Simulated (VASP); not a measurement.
These are PBEsol GGA, VASP's PBE PAW potentials (set 64) (plane waves; VASP) values and carry that method's errors.

Input for VASP

INCAR:
```
SYSTEM = ZnTe
PREC = Accurate
ENCUT = 480
EDIFF = 1E-7
NELM = 100
ALGO = Normal
LREAL = .FALSE.
LASPH = .TRUE.
ISMEAR = 0
SIGMA = 0.05
GGA = PS
LMAXMIX = 4
LWAVE = .FALSE.
LCHARG = .FALSE.
ISIF = 2
IBRION = 2
NSW = 30
EDIFFG = -0.01
```

### POSCAR
```
ZnTe
1.0
  0.0000000000   3.0627274776   3.0324034432
  3.0324034432   0.0000000000   3.0324034432
  3.0324034432   3.0627274776   0.0000000000
Zn Te
1 1
Cartesian
  0.0000000000   0.0000000000   0.0000000000
  1.5162017216   1.5313637388   1.5162017216
```

KPOINTS:
```
kpoints
0
G
8 8 8
```

POTCAR, in this order: Zn Te (PBE.64 set). Program: vasp_std.

Unless said otherwise, spin-orbit coupling is left out, though it shifts the bands of the heavy elements here.

Q: Predict the energy per atom (σ→0), band gap (on the k-mesh).

A: 
```yaml
energy per atom (σ→0): -2.957 eV/atom
band gap (on the k-mesh): 1.18 eV
```

**OSZICAR**
```
...
DAV:   7    -0.591746056972E+01    0.12292E-01   -0.13051E-01  1689   0.445E+00    0.161E+00
DAV:   8    -0.591505765924E+01    0.24029E-02   -0.47967E-03  1977   0.732E-01    0.381E-01
DAV:   9    -0.591494152269E+01    0.11614E-03   -0.81682E-04  1833   0.457E-01    0.128E-01
DAV:  10    -0.591494701428E+01   -0.54916E-05   -0.11997E-04  1802   0.121E-01    0.909E-02
DAV:  11    -0.591496861970E+01   -0.21605E-04   -0.38102E-05  1632   0.397E-02    0.161E-02
DAV:  12    -0.591497025725E+01   -0.16375E-05   -0.55325E-06  1932   0.355E-02    0.180E-02
DAV:  13    -0.591497018141E+01    0.75838E-07   -0.98441E-07  1754   0.114E-02
   1 F= -.59149702E+01 E0= -.59149702E+01  d E =-.591497E+01
```

The compound is ZnTe in the zinc blende structure. This cell was strained or had an atom moved on purpose.
